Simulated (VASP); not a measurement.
# Ni5C2 in VASP: further runs

Aim: see how the results for Ni5C2 move with the level of theory and the settings. Levels: optB88-vdW, optB86b-vdW, rev-vdW-DF2. Tasks: single point.

Everything below comes from runs of VASP 6.6.1. Logs are shortened: lines on timing, memory, paths and dates and some standing lists are left out, and cuts for length are marked.

## Step 1: The structure

The cell holds a slab with vacuum, 7 atoms: a = 2.492 Å, b = 2.492 Å, c = 23.186 Å, α = 90.00°, β = 90.00°, γ = 120.00°.

The cell was built by a generator and needn't be a form met in nature.

## Step 2: Single point, optB88-vdW, collinear spin, ferromagnetic start

The input, INCAR:

```
SYSTEM = Ni5C2
  AGGAC = 0.0
  ALGO = Normal
  EDIFF = 1E-6
  ENCUT = 520
  GGA = BO
  ISIF = 2
  ISMEAR = -1
  ISPIN = 2
  LASPH = .TRUE.
  LCHARG = .TRUE.
  LELF = .TRUE.
  LMAXMIX = 4
  LORBIT = 11
  LREAL = .FALSE.
  LUSE_VDW = .TRUE.
  LVACPOTAV = .TRUE.
  LVHAR = .TRUE.
  LWAVE = .FALSE.
  MAGMOM = 1 1 1 1 1 0 0
  NBANDS = 42
  NELM = 120
  PARAM1 = 0.1833333333
  PARAM2 = 0.22
  PREC = Accurate
  SIGMA = 0.05
```

The input, KPOINTS:

```
k-points
0
G
  12 12 1
  0 0 0
```

The input, POSCAR:

```
Ni5C2
1.0
    2.4920000000      0.0000000000      0.0000000000
   -1.2460000000      2.1581353062      0.0000000000
    0.0000000000      0.0000000000     23.1860000000
Ni C
5 2
Direct
    0.0000000000      0.0000000000      0.2803415854
    0.3333333333      0.6666666667      0.3680669369
    0.6666666667      0.3333333333      0.4557922884
    0.0000000000      0.0000000000      0.5435176400
    0.3333333333      0.6666666667      0.6312429915
    0.3333333333      0.6666666667      0.7196584146
    0.6666666667      0.3333333333      0.7196584146
```

Potentials or basis: VASP PAW PBE potentials, release 64 (Ni, C).

On the command line:

```sh
$ cat potpaw_PBE.64/Ni/POTCAR potpaw_PBE.64/C/POTCAR > POTCAR
$ mpirun -np 1 vasp_std > vasp.out
```

OUTCAR:

```text
SYSTEM = Ni5C2
   EDIFF = 1E-6
   ENCUT = 520
   GGA = BO
   ISIF = 2
   ISMEAR = -1
   ISPIN = 2
   LASPH = .TRUE.
   LORBIT = 11
   LREAL = .FALSE.
   NELM = 120
   PREC = Accurate

 ion  position               nearest neighbor table
   1  0.000  0.000  0.280-   2 2.49   2 2.49   2 2.49
   2  0.333  0.667  0.368-   3 2.49   1 2.49   3 2.49   1 2.49   1 2.49   3 2.49
   3  0.667  0.333  0.456-   2 2.49   2 2.49   2 2.49   4 2.49   4 2.49   4 2.49
   4  0.000  0.000  0.544-   5 2.49   5 2.49   5 2.49   3 2.49   3 2.49   3 2.49
   5  0.333  0.667  0.631-   6 2.05   4 2.49   4 2.49   4 2.49   7 2.50   7 2.50   7 2.50
   6  0.333  0.667  0.720-   7 1.44   7 1.44   7 1.44   5 2.05
   7  0.667  0.333  0.720-   6 1.44   6 1.44   6 1.44   5 2.50   5 2.50   5 2.50

  LATTYP: Found a hexagonal cell.
 ALAT       =     2.4920000000
 C/A-ratio  =     9.3041733547

  Lattice vectors:

 A1 = (   2.4920000000,   0.0000000000,   0.0000000000)
 A2 = (  -1.2460000000,   2.1581353062,   0.0000000000)
 A3 = (   0.0000000000,   0.0000000000,  23.1860000000)

Analysis of symmetry for initial positions (statically):
=====================================================================
 Subroutine PRICEL returns:
 Original cell was already a primitive cell.

 Routine SETGRP: Setting up the symmetry group for a
 hexagonal supercell.

 Subroutine GETGRP returns: Found  6 space group operations
 (whereof  6 operations were pure point group operations)
 out of a pool of 24 trial point group operations.

The static configuration has the point symmetry C_3v.

Analysis of symmetry for dynamics (positions and initial velocities):
=====================================================================
 Subroutine PRICEL returns:
 Original cell was already a primitive cell.

 Routine SETGRP: Setting up the symmetry group for a
 hexagonal supercell.

 Subroutine GETGRP returns: Found  6 space group operations
 (whereof  6 operations were pure point group operations)
 out of a pool of 24 trial point group operations.

The dynamic configuration has the point symmetry C_3v.

Analysis of structural, dynamic, and magnetic symmetry:
=====================================================================
 Subroutine PRICEL returns:
 Original cell was already a primitive cell.

 Routine SETGRP: Setting up the symmetry group for a
 hexagonal supercell.

 Subroutine GETGRP returns: Found  6 space group operations
 (whereof  6 operations were pure point group operations)
 out of a pool of 24 trial point group operations.

The overall configuration has the point symmetry C_3v.

 Subroutine INISYM returns: Found  6 space group operations
 (whereof  6 operations are pure point group operations),
 and found     1 'primitive' translations

----------------------------------------------------------------------------------------

                                     Primitive cell

  volume of cell :     124.6960

  direct lattice vectors                    reciprocal lattice vectors
     2.492000000  0.000000000  0.000000000     0.401284109  0.231681488  0.000000000
    -1.246000000  2.158135306  0.000000000     0.000000000  0.463362977  0.000000000
     0.000000000  0.000000000 23.186000000     0.000000000  0.000000000  0.043129475

  length of vectors
     2.492000000  2.492000000 23.186000000     0.463362977  0.463362977  0.043129475

  position of ions in fractional coordinates (direct lattice)
     0.000000000  0.000000000  0.280341585
     0.333333333  0.666666667  0.368066937
     0.666666667  0.333333333  0.455792288
     0.000000000  0.000000000  0.543517640
     0.333333333  0.666666667  0.631242992
     0.333333333  0.666666667  0.719658415
     0.666666667  0.333333333  0.719658415

  ion indices of the primitive-cell ions
   primitive index   ion index
                 1           1
                 2           2
                 3           3
                 4           4
                 5           5
                 6           6
                 7           7

[... 46 lines left out ...]
  0.333333  0.333333  0.000000      2.000000
   k-points           NKPTS =     19   k-points in BZ     NKDIM =     19   number of bands    NBANDS=     42
   number of dos      NEDOS =    301   number of ions     NIONS =      7
   total plane-waves  NPLWV =  72000
   dimension x,y,z NGX =    20 NGY =   20 NGZ =  180
   dimension x,y,z NGXF=    40 NGYF=   40 NGZF=  360
   ions per type =               5   2
   NGX,Y,Z   is equivalent  to a cutoff of  13.34, 13.34, 12.91 a.u.
   NGXF,Y,Z  is equivalent  to a cutoff of  26.68, 26.68, 25.81 a.u.
 SYSTEM =  Ni5C2
   PREC   = accura    normal or accurate (medium, high low for compatibility)
   ISTART =      0    job   : 0-new  1-cont  2-samecut
   ICHARG =      2    charge: 1-file 2-atom 10-const
   ISPIN  =      2    spin polarized calculation?
   LNONCOLLINEAR =      F non collinear calculations
   LSORBIT =      F    spin-orbit coupling
   LASPH  =      T    aspherical Exc in radial PAW
   ENCUT  =  520.0 eV  38.22 Ry    6.18 a.u.   4.63  4.63 43.11*2*pi/ulx,y,z
   NELM   =    120;   NELMIN=  2; NELMDL= -5     # of ELM steps
   EDIFF  = 0.1E-05   stopping-criterion for ELM
   LREAL  =      F    real-space projection
   EDIFFG = 0.1E-04   stopping-criterion for IOM
   NSW    =      0    number of steps for IOM
   IBRION =     -1    ionic relax: 0-MD 1-quasi-New 2-CG
   NFREE  =      0    steps in history (QN), initial steepest desc. (CG)
   ISIF   =      2    stress and relaxation
   ISYM   =      2    0-nonsym 1-usesym 2-fastsym
   POTIM  = 0.5000    time-step for ionic-motion
   TEBEG  =    0.0;   TEEND  =   0.0 temperature during run
   PSTRESS=    0.0 pullay stress
   NELECT =      58.0000    total number of electrons
   NUPDOWN=      -1.0000    fix difference up-down
   EMIN   =  10.00;   EMAX   =-10.00  energy-range for DOS
   EFERMI =   0.00;   METHOD = LEGACY
   ISMEAR =    -1;   SIGMA  =   0.05  broadening in eV -4-tet -1-fermi 0-gaus
   EFERMI_NEDOS =   21; number of points for ismear=-14 and -15
   IALGO  =     38    algorithm
   IMIX   =      4    mixing-type and parameters
     AMIX     =   0.40;   BMIX     =  1.00
     AMIX_MAG =   1.60;   BMIX_MAG =  1.00
  volume/ion in A,a.u.               =      17.81       120.21
  Fermi-wavevector in a.u.,A,eV,Ry     =   1.268430  2.396986 21.890627  1.608916
  Thomas-Fermi vector in A             =   2.401526
   LORBIT       =     11    0 simple, 1 ext, 2 COOP (PROOUT), +10 PAW based schemes
   GGA     = BO    functional components
   LHFCALC =     F    Hartree Fock is set to
   AEXX    =    0.0000 exact exchange contribution
   IVDW_NL    =     1    kernel type
   BPARAM     = 6.3000
   IVDW    =     0    specifies the selected vdW correction
   LEPSILON=     F    determine dielectric tensor
   LRPA    =     F    only Hartree local field effects (RPA)
 spin polarized calculation
  energy-cutoff  :      520.00
  volume of cell :      124.70
 maximum number of plane-waves:      3399
 NGX is ok and might be reduce to    20
   NGX =  9   NGY =  9   NGZ = 87

 number of electron      58.0000006 magnetization       2.7873759

 Free energy of the ion-electron system (eV)
  ---------------------------------------------------
  ext. energy  EPLUGINS =         0.00000000
  ---------------------------------------------------
  free energy    TOTEN  =       -27.93096766 eV

  energy without entropy =      -27.84880762  energy(sigma->0) =      -27.88988764

 E-fermi :   2.8682     XC(G=0):  -8.1160

 val. band max:        2.8574531755   @ k =   0.3333   0.0833   0.0000
 cond. band min:       2.8690831647   @ k =   0.3333   0.2500   0.0000
 fundamental gap:      0.0116299891
 Fermi energy:         2.8681962867

 spin component 1

 k-point     1 :       0.0000    0.0000    0.0000
  band No.  band energies     occupation
      1     -17.6462      1.00000
      2      -6.8752      1.00000
      3      -5.5767      1.00000
      4      -4.5285      1.00000
      5      -3.1810      1.00000
      6      -2.1534      1.00000
[... 825 lines left out ...]
     40      11.2910      0.00000
     41      12.1216      0.00000
 Fermi energy:         2.8681962867

 spin component 2

 k-point     1 :       0.0000    0.0000    0.0000
  band No.  band energies     occupation
      1     -17.6296      1.00000
      2      -6.8578      1.00000
      3      -5.5912      1.00000
      4      -4.5358      1.00000
      5      -3.1492      1.00000
      6      -1.9667      1.00000
[... 825 lines left out ...]
     40      11.4413      0.00000
     41      12.2659      0.00000
 [bands above 41 left out]

------------------------ aborting loop because EDIFF is reached ----------------------------------------

  FORCE on cell =-STRESS in cart. coord.  units (eV):
  Direction    XX          YY          ZZ          XY          YZ          ZX
  --------------------------------------------------------------------------------------
  -------------------------------------------------------------------------------------
  Total       -0.6205376     -0.6205376     -0.1768131      0.0000000      0.0000000      0.0000000
  in kB       -7.9730810     -7.9730810     -2.2718127      0.0000000      0.0000000      0.0000000
  external PRESSURE =      -6.0726583 kB  Pullay stress =       0.0000000 kB

 VOLUME and BASIS-vectors are now :
 -----------------------------------------------------------------------------
  energy-cutoff  :      520.00
  volume of cell :      124.70
      direct lattice vectors                 reciprocal lattice vectors
     2.492000000  0.000000000  0.000000000     0.401284109  0.231681488  0.000000000
    -1.246000000  2.158135306  0.000000000     0.000000000  0.463362977  0.000000000
     0.000000000  0.000000000 23.186000000     0.000000000  0.000000000  0.043129475

 POSITION                                       TOTAL-FORCE (eV/Angst)
 -----------------------------------------------------------------------------------
      0.00000      0.00000      6.50000        -0.000000      0.000000      0.206400
     -0.00000      1.43876      8.53400        -0.000000      0.000000     -0.097781
      1.24600      0.71938     10.56800         0.000000     -0.000000      0.015658
      0.00000      0.00000     12.60200        -0.000000     -0.000000     -0.051639
     -0.00000      1.43876     14.63600         0.000000     -0.000000     -0.489665
     -0.00000      1.43876     16.68600        -0.000000     -0.000000      0.292967
      1.24600      0.71938     16.68600        -0.000000     -0.000000      0.124061
 -----------------------------------------------------------------------------------
    total drift:                                0.000001     -0.000001     -0.006106

  FREE ENERGIE OF THE ION-ELECTRON SYSTEM (eV)
  ---------------------------------------------------
  free  energy   TOTEN  =       -27.9309676614 eV

  energy  without entropy=      -27.8488076208  energy(sigma->0) =      -27.88988764

Total vdW correction in eV:     10.3658190

 total charge

# of ion       s       p       d       tot
------------------------------------------
    1        0.486   0.367   8.339   9.192
    2        0.491   0.480   8.349   9.320
    3        0.496   0.483   8.349   9.328
    4        0.494   0.487   8.346   9.327
    5        0.466   0.483   8.443   9.391
    6        0.847   1.805   0.000   2.652
    7        0.851   1.761   0.000   2.613
--------------------------------------------------
tot          4.131   5.866  41.825  51.822

 magnetization (x)

# of ion       s       p       d       tot
------------------------------------------
    1       -0.007  -0.021   0.632   0.604
    2       -0.008  -0.023   0.659   0.628
    3       -0.006  -0.022   0.615   0.587
    4       -0.006  -0.019   0.562   0.537
    5       -0.006  -0.018   0.480   0.456
    6       -0.001  -0.016   0.000  -0.018
    7        0.002   0.032   0.000   0.034
--------------------------------------------------
tot         -0.033  -0.088   2.949   2.829
```

Run time: 14 min. Hardware: 1 thread of Intel Xeon 6975P-C (Granite Rapids), shared host; peak memory 0.77 GiB.

What came out:

```
Free energy                                           : -27.9310 eV
Largest force                                         : 0.490 eV/Å
Band gap on the k mesh                                : none (metal or under the smearing width)
Net moment                                            : 2.79 μB per cell
Site moments                                          : Ni +0.60, +0.63, +0.59, +0.54, +0.46; C -0.02, +0.03 μB
Valence electrons inside the program's atomic spheres : Ni 9.19, 9.32, 9.33, 9.39; C 2.65, 2.61
```

Forces on the atoms (eV/Å):
```
Ni   0.000  0.000  0.206
Ni   0.000  0.000 -0.098
Ni   0.000  0.000  0.016
Ni   0.000  0.000 -0.052
Ni   0.000  0.000 -0.490
C    0.000  0.000  0.293
C    0.000  0.000  0.124
```

Caveat: the PAW data sets were made with another functional, which shifts forces and pressure a little.

## Step 3: Single point, optB86b-vdW, collinear spin, ferromagnetic start

INCAR, as its differences from that of step 2:

```diff
@@ -5,3 +5,3 @@
   ENCUT = 520
-  GGA = BO
+  GGA = MK
   ISIF = 2
@@ -22,4 +22,4 @@
   NELM = 120
-  PARAM1 = 0.1833333333
-  PARAM2 = 0.22
+  PARAM1 = 0.1234
+  PARAM2 = 1.0
   PREC = Accurate
```

KPOINTS is that of step 2.

POSCAR is that of step 2.

Potentials or basis: VASP PAW PBE potentials, release 64 (Ni, C).

On the command line:

```sh
$ cat potpaw_PBE.64/Ni/POTCAR potpaw_PBE.64/C/POTCAR > POTCAR
$ mpirun -np 1 vasp_std > vasp.out
```

OUTCAR:

```text
SYSTEM = Ni5C2
   EDIFF = 1E-6
   ENCUT = 520
   GGA = MK
   ISIF = 2
   ISMEAR = -1
   ISPIN = 2
   LASPH = .TRUE.
   LORBIT = 11
   LREAL = .FALSE.
   NELM = 120
   PREC = Accurate

 ion  position               nearest neighbor table
   1  0.000  0.000  0.280-   2 2.49   2 2.49   2 2.49
   2  0.333  0.667  0.368-   3 2.49   1 2.49   3 2.49   1 2.49   1 2.49   3 2.49
   3  0.667  0.333  0.456-   2 2.49   2 2.49   2 2.49   4 2.49   4 2.49   4 2.49
   4  0.000  0.000  0.544-   5 2.49   5 2.49   5 2.49   3 2.49   3 2.49   3 2.49
   5  0.333  0.667  0.631-   6 2.05   4 2.49   4 2.49   4 2.49   7 2.50   7 2.50   7 2.50
   6  0.333  0.667  0.720-   7 1.44   7 1.44   7 1.44   5 2.05
[... 1915 lines left out ...]
      1.24600      0.71938     10.56800         0.000000     -0.000000      0.016801
      0.00000      0.00000     12.60200        -0.000000      0.000000     -0.041631
     -0.00000      1.43876     14.63600        -0.000000     -0.000000     -0.433794
     -0.00000      1.43876     16.68600        -0.000000      0.000000      0.241615
      1.24600      0.71938     16.68600        -0.000000      0.000000     -0.009568
 -----------------------------------------------------------------------------------
    total drift:                                0.000001     -0.000001     -0.001912

  FREE ENERGIE OF THE ION-ELECTRON SYSTEM (eV)
  ---------------------------------------------------
  free  energy   TOTEN  =       -29.2616916759 eV

  energy  without entropy=      -29.1768080117  energy(sigma->0) =      -29.21924984

Total vdW correction in eV:     10.3171346

 total charge

# of ion       s       p       d       tot
------------------------------------------
    1        0.487   0.374   8.318   9.178
    2        0.492   0.488   8.326   9.305
    3        0.497   0.491   8.326   9.313
    4        0.495   0.495   8.322   9.312
    5        0.467   0.490   8.421   9.378
    6        0.848   1.798   0.000   2.647
    7        0.853   1.754   0.000   2.607
--------------------------------------------------
tot          4.138   5.889  41.713  51.740

 magnetization (x)

# of ion       s       p       d       tot
------------------------------------------
    1       -0.007  -0.022   0.661   0.632
    2       -0.008  -0.024   0.687   0.655
    3       -0.006  -0.023   0.645   0.616
    4       -0.006  -0.019   0.595   0.570
    5       -0.006  -0.018   0.496   0.472
    6       -0.001  -0.015   0.000  -0.017
    7        0.002   0.031   0.000   0.033
--------------------------------------------------
tot         -0.032  -0.091   3.084   2.961
```

Run time: 11 min. Hardware: 1 thread of Intel Xeon 6975P-C (Granite Rapids), shared host; peak memory 0.77 GiB.

What came out:

- Free energy: -29.2617 eV
- Largest force: 0.434 eV/Å
- Band gap on the k mesh: none (metal or under the smearing width)
- Net moment: 2.92 μB per cell
- Site moments: Ni +0.63, +0.66, +0.62, +0.57, +0.47; C -0.02, +0.03 μB
- Valence electrons inside the program's atomic spheres: Ni 9.18, 9.30, 9.31, 9.38; C 2.65, 2.61

Forces on the atoms (eV/Å):
```
Ni   0.000  0.000  0.329
Ni   0.000  0.000 -0.102
Ni   0.000  0.000  0.017
Ni   0.000  0.000 -0.042
Ni   0.000  0.000 -0.434
C    0.000  0.000  0.242
C    0.000  0.000 -0.010
```

Caveat: the PAW data sets were made with another functional, which shifts forces and pressure a little.

## Step 4: Single point, rev-vdW-DF2, collinear spin, ferromagnetic start

INCAR, as its differences from that of step 3:

```diff
@@ -23,4 +23,5 @@
   PARAM1 = 0.1234
-  PARAM2 = 1.0
+  PARAM2 = 0.711357
   PREC = Accurate
   SIGMA = 0.05
+  ZAB_VDW = -1.8867
```

KPOINTS is that of step 3.

POSCAR is that of step 3.

On the command line:

```sh
$ cat potpaw_PBE.64/Ni/POTCAR potpaw_PBE.64/C/POTCAR > POTCAR
$ mpirun -np 1 vasp_std > vasp.out
```

It took 11 min on 1 thread of Intel Xeon 6975P-C (Granite Rapids), shared host; peak memory 0.77 GiB.

The run converged. Its results:

* Free energy: -30.9061 eV
* Largest force: 0.426 eV/Å
* Band gap on the k mesh: none (metal or under the smearing width)
* Net moment: 2.89 μB per cell
* Site moments: Ni +0.62, +0.65, +0.61, +0.56, +0.47; C -0.02, +0.03 μB
* Valence electrons inside the program's atomic spheres: Ni 9.18, 9.31, 9.38; C 2.65, 2.61

Forces in eV/Å, atoms in the order of the input:
```
Ni   0.000  0.000  0.309
Ni   0.000  0.000 -0.100
Ni   0.000  0.000  0.018
Ni   0.000  0.000 -0.044
Ni   0.000  0.000 -0.426
C    0.000  0.000  0.238
C    0.000  0.000  0.005
```

Levels at points of the mesh, in eV from the Fermi level:
Spin up:
```csv
k point,band 27,band 28,band 29,band 30,band 31,band 32,band 33,band 34
"(0.00, 0.00, 0.00)",-1.20,-1.03,-1.03,-0.74,-0.74,-0.58,-0.58,-0.08
"(0.50, 0.00, 0.00)",-0.46,-0.40,-0.34,-0.04,1.03,1.93,2.44,2.63
```
Spin down:
| k point | band 24 | band 25 | band 26 | band 27 | band 28 | band 29 | band 30 | band 31 |
| --- | --- | --- | --- | --- | --- | --- | --- | --- |
| (0.00, 0.00, 0.00) | -0.74 | -0.74 | -0.66 | -0.66 | -0.46 | -0.46 | -0.13 | -0.13 |
| (0.50, 0.00, 0.00) | 0.07 | 0.14 | 0.17 | 0.22 | 0.30 | 0.36 | 0.41 | 1.28 |

Caveat: the PAW data sets were made with another functional, which shifts forces and pressure a little.

## Step 5: Overview

```tsv
level	gap on the mesh (eV)	moment (μB)	largest force (eV/Å)
optB88-vdW	none	2.79	0.49
optB86b-vdW	none	2.92	0.43
rev-vdW-DF2	none	2.89	0.43
```

Alike in all rows: task single point; potentials or basis VASP PAW PBE potentials, release 64 (Ni, C); spin collinear, ferromagnetic start; cell as given; k mesh 12 × 12 × 1; cutoff (eV) 520; smearing fermi-dirac 0.05 eV.

Every run on the cell as given and a fine mesh finds a metal.

Caveats: the PAW data sets were made with another functional, which shifts forces and pressure a little.

Absolute energies hang on the potentials; compare differences alone.
